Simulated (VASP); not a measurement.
## CdCuCl3: structure and properties in VASP

Wanted: the relaxed cell of CdCuCl3 and its properties. The steps: rough relaxation of the start cell, full relaxation (r2SCAN), single point with fields (r2SCAN), bands along the symmetry lines (r2SCAN), density of states (r2SCAN), band structure (r2SCAN + SOC), optical spectrum (r2SCAN), independent-particle dielectric function (r2SCAN) and bands along the symmetry lines (HSE06). The cell is invented: it takes the structure of COD entry 1010123, CsCdCl3 (space group 221 there), with some of its atoms replaced by other elements, volume scaled by an estimate. It may not be a known or stable phase.

Calculated with VASP 6.6.1; r2SCAN; plane waves and PAW (Cd, Cu, Cl), in the first sound run; inputs show where later runs differ.

## Step 1: Starting point

Before any relaxation, the start is as follows. Symmetry: Pm-3m, No. 221, cubic system. Conventional cell: a = 4.746 Å, b = 4.746 Å, c = 4.746 Å, α = 90.00°, β = 90.00°, γ = 90.00°. Nearest to Cd lie 6 Cl at 2.37 Å. Cu has 12 Cl at 3.36 Å nearest. Nearest to Cl lie 2 Cd at 2.37 Å. It derives from CsCdCl3. it takes the structure of COD entry 1010123, CsCdCl3 (space group 221 there), with some of its atoms replaced by other elements, volume scaled by an estimate. Farther neighbours and most contacts between anions are not listed.

Coordinates:

```xyz
5
Lattice="4.7462 0.0000 0.0000 0.0000 4.7462 0.0000 0.0000 0.0000 4.7462" Properties=species:S:1:pos:R:3 pbc="T T T"
Cd    2.3731    2.3731    2.3731
Cu    0.0000    0.0000    0.0000
Cl    0.0000    2.3731    2.3731
Cl    2.3731    0.0000    2.3731
Cl    2.3731    2.3731    0.0000
```

## Step 2: Rough relaxation of the start cell

The start is only an estimate, so a cheap relaxation brings it near a minimum before any careful run. r2SCAN adds the kinetic-energy density, costs more than a GGA and is run with LASPH.

The input, INCAR:

```
SYSTEM = CdCuCl3
PREC = Normal
ENCUT = 400
EDIFF = 1E-05
NELM = 60
ISMEAR = 0
SIGMA = 0.05
LREAL = .FALSE.
ALGO = Normal
METAGGA = R2SCAN
LASPH = .TRUE.
NBANDS = 28
LORBIT = 11
LWAVE = .FALSE.
LCHARG = .FALSE.
KPAR = 2
IBRION = 2
NSW = 40
ISIF = 3
EDIFFG = -0.04
```

The input, POSCAR:

```
CdCuCl3
1.0
    4.7462420000      0.0000000000      0.0000000000
    0.0000000000      4.7462420000      0.0000000000
    0.0000000000      0.0000000000      4.7462420000
Cd Cu Cl
1 1 3
Direct
    0.5000000000      0.5000000000      0.5000000000
    0.0000000000      0.0000000000      0.0000000000
    0.0000000000      0.5000000000      0.5000000000
    0.5000000000      0.0000000000      0.5000000000
    0.5000000000      0.5000000000      0.0000000000
```

The input, KPOINTS:

```
Automatic mesh
0
Gamma
4 4 4
0 0 0
```

Potentials, in the order of the species: Cd, Cu and Cl (PBE family, release 64).

Launch:

```sh
$ mpirun -np 2 vasp_std
```

Log:

```text
[banner, memory and clock lines left out]
running    2 mpi-ranks, on    1 nodes
 distrk:  each k-point on    1 cores,    2 groups
 distr:  one band on    1 cores,    1 groups

 POSCAR found type information on POSCAR CdCuCl
 POSCAR found :  3 types and       5 ions
|                                                                             |
|               ----> ADVICE to this user running VASP <----                  |
|                                                                             |
|     You enforced a specific xc type in the INCAR file but a different       |
|     [... a line on the potential file left out ...]
|     I HOPE YOU KNOW WHAT YOU ARE DOING!                                     |
|                                                                             |

 LDA part: xc-table for (None), standard interpolation
 POSCAR, INCAR and KPOINTS ok, starting setup
 FFT: planning ... GRIDC
 FFT: planning ... GRID_SOFT
 FFT: planning ... GRID
 WAVECAR not read
 entering main loop
       N       E                     dE             d eps       ncg     rms          rms(c)
DAV:   1     0.335218142731E+03    0.33522E+03   -0.18047E+04   560   0.137E+03
DAV:   2    -0.152413628779E+02   -0.35046E+03   -0.33522E+03   588   0.356E+02
DAV:   3    -0.595733774440E+02   -0.44332E+02   -0.43057E+02   728   0.133E+02
DAV:   4    -0.614647370127E+02   -0.18914E+01   -0.18837E+01   684   0.275E+01
DAV:   5    -0.615524256026E+02   -0.87689E-01   -0.87651E-01   832   0.586E+00    0.186E+01
DAV:   6    -0.506576142413E+02    0.10895E+02   -0.10610E+01   612   0.422E+01    0.162E+01
DAV:   7    -0.502983730057E+02    0.35924E+00   -0.27947E+00   712   0.236E+01    0.982E+00
DAV:   8    -0.503251592758E+02   -0.26786E-01   -0.25088E-01   704   0.506E+00    0.141E+00
DAV:   9    -0.503166830114E+02    0.84763E-02   -0.59034E-02   728   0.296E+00    0.509E-01
DAV:  10    -0.503173703484E+02   -0.68734E-03   -0.12109E-02   676   0.754E-01    0.191E-01
DAV:  11    -0.503171233792E+02    0.24697E-03   -0.14153E-03   704   0.431E-01    0.599E-02
DAV:  12    -0.503172165458E+02   -0.93167E-04   -0.21734E-04   672   0.163E-01    0.245E-02
DAV:  13    -0.503172126316E+02    0.39142E-05   -0.25676E-05   476   0.730E-02
   1 F= -.50317213E+02 E0= -.50317213E+02  d E =-.503172E+02
 curvature:   0.00 expect dE= 0.000E+00 dE for cont linesearch  0.000E+00
 trial: gam= 0.00000 g(F)=  0.000E+00 g(S)=  0.258E+01 ort = 0.000E+00 (trialstep = 0.100E+01)
 search vector abs. value=  0.258E+01
 bond charge predicted
       N       E                     dE             d eps       ncg     rms          rms(c)
DAV:   1    -0.741195828785E+02   -0.23802E+02   -0.71128E+02   664   0.358E+02    0.478E+01
DAV:   2    -0.537459952329E+02    0.20374E+02   -0.67362E+01   612   0.862E+01    0.195E+01
DAV:   3    -0.520647870655E+02    0.16812E+01   -0.29467E+00   612   0.142E+01    0.163E+01
DAV:   4    -0.512180719100E+02    0.84672E+00   -0.18531E+00   676   0.102E+01    0.516E+00
DAV:   5    -0.512032800141E+02    0.14792E-01   -0.15493E-01   604   0.380E+00    0.551E-01
DAV:   6    -0.512025146173E+02    0.76540E-03   -0.17557E-02   688   0.157E+00    0.340E-01
DAV:   7    -0.512026613517E+02   -0.14673E-03   -0.35082E-03   708   0.810E-01    0.180E-01
DAV:   8    -0.512026105640E+02    0.50788E-04   -0.33616E-04   684   0.198E-01    0.380E-02
DAV:   9    -0.512026222864E+02   -0.11722E-04   -0.26577E-05   444   0.364E-02    0.827E-03
DAV:  10    -0.512026231550E+02   -0.86860E-06   -0.66574E-06   308   0.304E-02
   2 F= -.51202623E+02 E0= -.51202623E+02  d E =-.885411E+00
[...]
3 F= -.51234483E+02 E0= -.51234483E+02  d E =-.917270E+00
 curvature:  -0.30 expect dE=-0.416E-03 dE for cont linesearch -0.416E-03
 ZBRENT: interpolating
 opt :   0.8319  next Energy=   -51.235292 (dE=-0.918E+00)
 bond charge predicted
       N       E                     dE             d eps       ncg     rms          rms(c)
DAV:   1    -0.512538110908E+02   -0.19333E-01   -0.46197E-01   688   0.768E+00    0.105E+00
DAV:   2    -0.512362950671E+02    0.17516E-01   -0.90455E-02   664   0.400E+00    0.300E-01
DAV:   3    -0.512347784333E+02    0.15166E-02   -0.62576E-03   696   0.109E+00    0.266E-01
DAV:   4    -0.512344962991E+02    0.28213E-03   -0.59467E-04   696   0.219E-01    0.171E-01
DAV:   5    -0.512344222059E+02    0.74093E-04   -0.68897E-05   576   0.882E-02    0.239E-02
DAV:   6    -0.512344195610E+02    0.26449E-05   -0.82849E-06   308   0.336E-02
   4 F= -.51234420E+02 E0= -.51234420E+02  d E =-.917207E+00
 curvature:  -0.59 expect dE=-0.285E-03 dE for cont linesearch -0.285E-03
 trial: gam= 0.00000 g(F)=  0.887E-65 g(S)=  0.486E-03 ort =-0.354E-01 (trialstep = 0.966E+00)
 search vector abs. value=  0.486E-03
 reached required accuracy - stopping structural energy minimisation
```

The job ended after 57 s (2 MPI ranks of AMD EPYC 7R43, shared host; peak memory 0.25 GiB; 1.9 min of CPU time).

The logs omit lines about the potential files and the build; timing stands in the text.

From OUTCAR (step 2):

```text
ion  position               nearest neighbor table
   1  0.500  0.500  0.500-   3 2.37   4 2.37   5 2.37   5 2.37   4 2.37   3 2.37
   2  0.000  0.000  0.000-
   3  0.000  0.500  0.500-   1 2.37   1 2.37
   4  0.500  0.000  0.500-   1 2.37   1 2.37
   5  0.500  0.500  0.000-   1 2.37   1 2.37

  LATTYP: Found a simple cubic cell.
 ALAT       =     4.7462420000

 Subroutine GETGRP returns: Found 48 space group operations
 (whereof 48 operations were pure point group operations)

The static configuration has the point symmetry O_h .

 Found     10 irreducible k-points:

   k-points           NKPTS =     10   k-points in BZ     NKDIM =     10   number of bands    NBANDS=     28

   dimension x,y,z NGX =    24 NGY =   24 NGZ =   24
   dimension x,y,z NGXF=    48 NGYF=   48 NGZF=   48

   ENCUT  =  400.0 eV  29.40 Ry    5.42 a.u.   7.74  7.74  7.74*2*pi/ulx,y,z

   NELECT =      44.0000    total number of electrons

 k-points in reciprocal lattice and weights: Automatic mesh
   0.00000000  0.00000000  0.00000000       0.016
   0.25000000  0.00000000  0.00000000       0.094
   0.50000000  0.00000000  0.00000000       0.047
   0.25000000  0.25000000  0.00000000       0.188
   0.50000000  0.25000000  0.00000000       0.188
   0.50000000  0.50000000  0.00000000       0.047
   0.25000000  0.25000000  0.25000000       0.125
   0.50000000  0.25000000  0.25000000       0.188
   0.50000000  0.50000000  0.25000000       0.094
   0.50000000  0.50000000  0.50000000       0.016

 average (electrostatic) potential at core
       1 -45.4509       2 -74.2590       3 -97.2920       4 -97.2920       5 -97.2920

 E-fermi :   0.1446

 k-point     1 :       0.0000    0.0000    0.0000
  band No.  band energies     occupation
    ...
     18      -0.2638      2.00000
     19      -0.2638      2.00000
     20      -0.2435      2.00000
     21      -0.2435      2.00000
     22      -0.2435      2.00000
     23       0.9959      0.00000
     24       2.2566      0.00000
     25       8.1406      0.00000
     26       8.1406      0.00000
     27       8.2662      0.00000
    ...

 k-point     2 :       0.2500    0.0000    0.0000
  band No.  band energies     occupation
    ...
     18      -0.2484      2.00000
     19      -0.2427      2.00000
     20      -0.2021      2.00000
     21      -0.1876      2.00000
     22      -0.1876      2.00000
     23       1.5854      0.00000
     24       3.3777      0.00000
     25       6.3576      0.00000
     26       7.5168      0.00000
     27       7.5168      0.00000
    ...

 k-point     3 :       0.5000    0.0000    0.0000
  band No.  band energies     occupation
    ...
     18      -0.2419      2.00000
     19      -0.2334      2.00000
     20      -0.1522      2.00000
     21      -0.1337      2.00000
     22      -0.1337      2.00000
     23       2.2558      0.00000
     24       4.9634      0.00000
     25       5.2646      0.00000
     26       7.1529      0.00000
     27       7.1529      0.00000
    ...

  Total       -0.1295151     -0.1295151     -0.1295151     -0.0000000     -0.0000000     -0.0000000
  in kB       -1.5590704     -1.5590704     -1.5590704     -0.0000000     -0.0000000     -0.0000000
  external PRESSURE =      -1.5590704 kB  Pullay stress =       0.0000000 kB

  energy-cutoff  :      400.00
  volume of cell :      133.10
      direct lattice vectors                 reciprocal lattice vectors
     5.105697852  0.000000000 -0.000000000     0.195859612  0.000000000  0.000000000
    -0.000000000  5.105697852 -0.000000000    -0.000000000  0.195859612  0.000000000
     0.000000000  0.000000000  5.105697852     0.000000000  0.000000000  0.195859612

 POSITION                                       TOTAL-FORCE (eV/Angst)
 -----------------------------------------------------------------------------------
      2.55285      2.55285      2.55285         0.000000      0.000000      0.000000
      0.00000      0.00000      0.00000        -0.000000      0.000000      0.000000
     -0.00000      2.55285      2.55285         0.000000      0.000000      0.000000
      2.55285      0.00000      2.55285        -0.000000      0.000000      0.000000
      2.55285      2.55285     -0.00000        -0.000000      0.000000      0.000000
 -----------------------------------------------------------------------------------
    total drift:                                0.000000     -0.000000     -0.000000

  FREE ENERGIE OF THE ION-ELECTRON SYSTEM (eV)
  ---------------------------------------------------
  free  energy   TOTEN  =       -51.2344195610 eV

  energy  without entropy=      -51.2344195610  energy(sigma->0) =      -51.23441956

 reached required accuracy - stopping structural energy minimisation

 total charge
# of ion       s       p       d       tot
------------------------------------------
    1        0.311   0.260   9.636  10.207
    2        0.057   0.018   9.524   9.599
    3        1.605   3.555   0.000   5.161
    4        1.605   3.555   0.000   5.161
    5        1.605   3.555   0.000   5.161
--------------------------------------------------
tot          5.184  10.944  19.160  35.288

[... 3 further parts left out ...]
```

The gap is read on the k-mesh alone, so it is an upper bound where the band edges lie off the mesh. This relaxation is a rough one on cheap settings, only to bring the start near its minimum. The PAW data sets were made with PBE, which is usual practice but a small mismatch for other functionals. After so large a change of volume the plane waves of the start cell no longer fit, so the final stress carries a basis-set error. The run keeps the 48 symmetry operations of its start, so it cannot find a distortion of lower symmetry.

The steps of the relaxation:

| step | energy less that of the first step (eV) | largest force (eV/Å) | pressure (GPa) | volume (Å³) |
| --- | --- | --- | --- | --- |
| 1 | 0.0000 | 0.0000 | 14.14 | 106.92 |
| 2 | -0.8854 | 0.0000 | -1.56 | 138.86 |
| 3 | -0.9173 | 0.0000 | 0.26 | 132.18 |
| 4 | -0.9172 | 0.0000 | -0.16 | 133.10 |

| conventional cell, symmetrised | before | after | change |
| --- | --- | --- | --- |
| a (Å) | 4.746 | 5.106 | +7.6 % |
| b (Å) | 4.746 | 5.106 | +7.6 % |
| c (Å) | 4.746 | 5.106 | +7.6 % |
| volume (Å³/atom) | 21.38 | 26.62 | +24.5 % |

The relaxed structure:

```cif
data_structure
_symmetry_space_group_name_H-M 'P 1'
_symmetry_Int_Tables_number 1
_cell_length_a 5.1057
_cell_length_b 5.1057
_cell_length_c 5.1057
_cell_angle_alpha 90.000
_cell_angle_beta 90.000
_cell_angle_gamma 90.000
_cell_volume 133.10
loop_
_atom_site_label
_atom_site_type_symbol
_atom_site_fract_x
_atom_site_fract_y
_atom_site_fract_z
_atom_site_occupancy
Cd1 Cd 0.50000 0.50000 0.50000 1
Cu2 Cu 0.00000 0.00000 0.00000 1
Cl3 Cl 0.00000 0.50000 0.50000 1
Cl4 Cl 0.50000 0.00000 0.50000 1
Cl5 Cl 0.50000 0.50000 0.00000 1
```

A gap read on the k-mesh alone can miss the band edges.

Numbers from this step:

| Property | Result |
| --- | --- |
| electrons | 44 |
| bands | 28 |
| irreducible k-points | 10 |
| symmetry operations | 48 |
| free energy (TOTEN) | -51.2344 eV |
| Fermi energy | 0.1446 eV |
| pressure | -0.1559 GPa |
| metallic | no |
| valence top at k | 0.5, 0.5, 0 |
| conduction bottom at k | 0, 0, 0 |
| least direct gap at k | 0, 0, 0 |
| SCF cycles over all ionic steps | 37 |
| gap on the k-mesh | 1.125 eV |
| least direct gap on the k-mesh | 1.239 eV |

It ends with forces that vanish by symmetry and a pressure of -0.16 GPa.

(Part 1 of 5 ends here.)

[Lines on the potential files, build, host, timing and source positions are cut from VASP's logs without a mark.]

[Logs are printed without paths, hosts, clocks, repeated set-up lines and the standing remarks that a program may print on its own settings, such as how far it seeks lower states.]

[Hosts, paths, dates, database ids (printed as entryN), source tags and the programs' standing remarks are cut or masked in the printed files.]

[A measured line is paired with the nearest computed mode of its activity, which favours agreement.]

[In band tables of VASP the shares of atoms and orbitals are scaled to a sum of 1 inside the atoms' spheres.]
